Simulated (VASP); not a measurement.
Level of theory: LDA (Ceperley-Alder, Perdew-Zunger), VASP's LDA PAW potentials (set 64) (plane waves; VASP).

VASP ran on this input.

### POSCAR
```
ZrSi
9.9442160
  0.1895698967  -0.5000000000   0.0000000000
  0.1895698967   0.5000000000   0.0000000000
  0.0000000000   0.0000000000   0.3776781397
Zr Si
2 2
direct
  0.6451500000   0.3548500000   0.2500000000
  0.3548500000   0.6451500000   0.7500000000
  0.9218500000   0.0781500000   0.2500000000
  0.0781500000   0.9218500000   0.7500000000
```

KPOINTS:
```
Automatic mesh
0
Gamma
8 8 7
0 0 0
```

**INCAR**
```
SYSTEM = ZrSi
PREC = Accurate
ENCUT = 300
EDIFF = 1E-6
NELM = 100
ALGO = Normal
LREAL = .FALSE.
LASPH = .TRUE.
ISMEAR = 0
SIGMA = 0.272
LMAXMIX = 4
LWAVE = .FALSE.
LCHARG = .FALSE.
ISIF = 2
```

POTCAR, in this order: Zr_sv Si (LDA.64 set). Program: vasp_std.

Output

**OSZICAR**
```
       N       E                     dE             d eps       ncg     rms          rms(c)
DAV:   1     0.163738220093E+03    0.16374E+03   -0.12269E+04  3440   0.101E+03
DAV:   2    -0.214527107147E+02   -0.18519E+03   -0.18007E+03  4180   0.311E+02
DAV:   3    -0.359040026967E+02   -0.14451E+02   -0.14170E+02  5900   0.614E+01
DAV:   4    -0.364211113242E+02   -0.51711E+00   -0.51519E+00  4428   0.121E+01
DAV:   5    -0.364361118096E+02   -0.15000E-01   -0.14994E-01  5012   0.182E+00    0.213E+01
DAV:   6    -0.346941046200E+02    0.17420E+01   -0.60490E+00  3872   0.137E+01    0.835E+00
DAV:   7    -0.346028036328E+02    0.91301E-01   -0.91701E-01  5364   0.499E+00    0.256E+00
DAV:   8    -0.345871790884E+02    0.15625E-01   -0.57650E-02  4596   0.153E+00    0.709E-01
DAV:   9    -0.345860923846E+02    0.10867E-02   -0.31198E-03  4976   0.418E-01    0.160E-01
DAV:  10    -0.345860741863E+02    0.18198E-04   -0.45214E-04  5072   0.179E-01    0.459E-02
DAV:  11    -0.345860687362E+02    0.54501E-05   -0.65191E-05  4020   0.430E-02    0.181E-02
DAV:  12    -0.345860672119E+02    0.15243E-05   -0.13474E-05  4024   0.277E-02    0.411E-03
DAV:  13    -0.345860670713E+02    0.14063E-06   -0.72106E-07  2616   0.768E-03
   1 F= -.34586067E+02 E0= -.34565400E+02  d E =-.413349E-01
```

File OUTCAR:
```
------------------------ aborting loop because EDIFF is reached ----------------------------------------
  FORCE on cell =-STRESS in cart. coord.  units (eV):
  Direction    XX          YY          ZZ          XY          YZ          ZX
  --------------------------------------------------------------------------------------
  Total       -2.6832621     -2.7071883     -2.4986823      0.0000000      0.0000000      0.0000000
  in kB      -61.0619693    -61.6064499    -56.8615578      0.0000000      0.0000000      0.0000000
  external PRESSURE =     -59.8433257 kB  Pullay stress =       0.0000000 kB
  volume of cell :       70.40
      direct lattice vectors                 reciprocal lattice vectors
     1.885124000 -4.972108000  0.000000000     0.265234542 -0.100560969  0.000000000
     1.885124000  4.972108000  0.000000000     0.265234542  0.100560969  0.000000000
     0.000000000  0.000000000  3.755713000     0.000000000  0.000000000  0.266261027
  FREE ENERGIE OF THE ION-ELECTRON SYSTEM (eV)
  ---------------------------------------------------
  free  energy   TOTEN  =       -34.5860670713 eV

  energy  without entropy=      -34.5447321495  energy(sigma->0) =      -34.56539961
```
(Selected blocks of OUTCAR.)

**OUTCAR**
```
 val. band max:        9.9378716707   @ k =   0.2500   0.0000   0.0000

 cond. band min:       9.9712955739   @ k =   0.5000   0.5000   0.2857


 Fermi energy:         9.9594622698

 k-point     1 :       0.0000    0.0000    0.0000
  band No.  band energies     occupation
      1     -38.4693      2.00000
      2     -38.3950      2.00000
      3     -16.8969      2.00000
      4     -16.7365      2.00000
      5     -16.7182      2.00000
      6     -16.6009      2.00000
      7     -16.5136      2.00000
      8     -16.4928      2.00000
      9      -1.3693      2.00000
     10       3.0972      2.00000
     11       6.6339      2.00000
     12       7.4062      2.00000
     13       7.4527      2.00000
     14       7.5329      2.00000
     15       9.2057      1.99991
     16      10.4284      0.01476
     17      10.4748      0.00738
     18      11.0894      0.00000
     19      11.4419      0.00000
     20      12.0242      0.00000

 k-point     2 :       0.1250    0.0000    0.0000
  band No.  band energies     occupation
      1     -38.4657      2.00000
      2     -38.3967      2.00000
      3     -16.8908      2.00000
      4     -16.7456      2.00000
      5     -16.7270      2.00000
      6     -16.6211      2.00000
      7     -16.5194      2.00000
      8     -16.4911      2.00000
      9      -1.2079      2.00000
     10       3.2331      2.00000
     11       5.9837      2.00000
     12       7.3631      2.00000
     13       7.5270      2.00000
     14       7.8361      2.00000
     15       9.5874      1.94691
     16       9.8699      1.35872
     17      10.0209      0.74938
     18      10.3530      0.04074
     19      11.8388      0.00000
     20      12.4411      0.00000

 k-point     3 :       0.2500    0.0000    0.0000
  band No.  band energies     occupation
      1     -38.4560      2.00000
      2     -38.4015      2.00000
      3     -16.8852      2.00000
      4     -16.8072      2.00000
      5     -16.7007      2.00000
...
```

At this cut-off the stress carries a Pulay error, which pulls relaxed volumes low.

The structure comes from a computed database's ZrSi entry (Cmcm); how it stands against other phases isn't given here. The cell was not relaxed at this level. The run is one of a series of settings (GGA removed, POTCAR Zr_sv Si (LDA.64 set) against the base run), some of them coarse on purpose.
